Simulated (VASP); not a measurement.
Computed with PBE GGA with D3 dispersion (Becke-Johnson damping), VASP's PBE PAW potentials (set 64) (plane waves; VASP).

VASP input:

**KPOINTS**
```
Automatic
0
gamma
 12 12 1
```

### INCAR
```
SYSTEM = WS2, 5 layers
PREC = Normal
ENCUT = 400
EDIFF = 1E-6
NELM = 100
ALGO = Normal
LREAL = .FALSE.
LASPH = .TRUE.
ISMEAR = 0
SIGMA = 0.05
GGA = PE
IVDW = 12
LMAXMIX = 6
LWAVE = .FALSE.
LCHARG = .FALSE.
NELMIN = 4
SYMPREC = 1E-4
LVHAR = .TRUE.
LORBIT = 11
```

### POSCAR
```
WS2, 5 layers
1
    3.1538908042    -0.0000000000     0.0000000000
   -1.5769454021     2.7313495354    -0.0000000000
   -0.0000000000     0.0000000000    43.6859337194
W S
5 10
Direct
  0.6666670000   0.3333330000   0.2187134696
  0.6666670000   0.3333330000   0.5000000000
  0.3333330000   0.6666670000   0.3593438444
  0.6666670000   0.3333330000   0.7812865304
  0.3333330000   0.6666670000   0.6406561556
  0.3333330000   0.6666670000   0.2547279255
  0.3333330000   0.6666670000   0.1826820814
  0.6666670000   0.3333330000   0.3953489779
  0.3333330000   0.6666670000   0.5360055156
  0.3333330000   0.6666670000   0.4639944844
  0.6666670000   0.3333330000   0.3233389921
  0.6666670000   0.3333330000   0.6766610079
  0.3333330000   0.6666670000   0.8173179186
  0.3333330000   0.6666670000   0.7452720745
  0.6666670000   0.3333330000   0.6046510221
```

POTCAR, in this order: W S (PBE.64 set). Program: vasp_std. Read from the step before: WAVECAR.

### Question
What will the output report for the number of irreducible k-points (NKPTS), largest plane-wave count, number of space-group operations, FFT grid (NGX, NGY, NGZ)?

### Answer

```json
{
 "number of irreducible k-points (NKPTS)": "19",
 "largest_plane_wave_count": "6878",
 "number_of_space_group_operations": "12",
 "FFT grid (NGX, NGY, NGZ)": "16 × 16 × 216"
}
```

The cell is a sheet with vacuum, built from WS2 (2H layered).
